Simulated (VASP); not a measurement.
Given:

```xyz
2
Lattice="3.9288 0.0000 0.0000 -1.9644 3.4024 0.0000 0.0000 0.0000 3.6922" Properties=species:S:1:pos:R:3 pbc="T T T"
Cu     0.0000     0.0000     0.0000
I      1.9644     1.1341     1.8461
```

Method: r2SCAN meta-GGA with spin-orbit coupling, VASP's PBE PAW potentials (set 64) (plane waves; VASP). Run with 400 eV cut-off, 7×7×7 Γ-centred mesh, Gaussian smearing of 0.050 eV, potentials Cu I.

**Question.** The job: CuI (relaxed from the WC structure, space group P-6m2), 2 atoms, r2SCAN+SOC, static run, 400 eV, 7×7×7 Γ-centred mesh, then bands along high-symmetry lines (5 k-points per line) in the same run. Roughly how much core time does it take on a busy server core?

**Answer.** About 30 core-minutes (one run on a shared machine, a rough figure). That includes the bands along the lines. The mesh had 48 irreducible k-points, and the run had 26 bands, up to 1824 plane waves and 17 electronic steps.

The structure was generated: CuI was put into the WC type (P-6m2), which need not be its known phase. It was relaxed first, which changed the volume by +9 %.
